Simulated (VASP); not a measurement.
A 71-atom supercell of GaN (wurtzite) holds Mg on the Ga site with a neighbouring N vacancy in charge state +0. It is relaxed twice in PBE, with the total moment held at 0 and at 2 μB. All energies below are single points on these geometries with the HSE06 screened hybrid, VASP's PBE PAW potentials (set 64) (plane waves; VASP 6.6.1). Settings: PREC = Normal, LREAL = Auto, ISYM = 0, EDIFF = 1E-5, 400 eV cut-off, 1×1×1 Γ-centred mesh, Gaussian smearing of 0.050 eV, potentials Ga N Mg.

The supercell is sampled at Γ alone, which is coarse: total energies, pressure and levels can be off, energies of defects by several tenths of an eV.

### Question
Which spin state lies lower, and by how much?

### Answer
The state with 0 μB lies lower, by 2.94 eV.

The cell is a supercell with a defect, built from GaN (wurtzite). The cell's shape and the atoms' positions come from PBE relaxations.
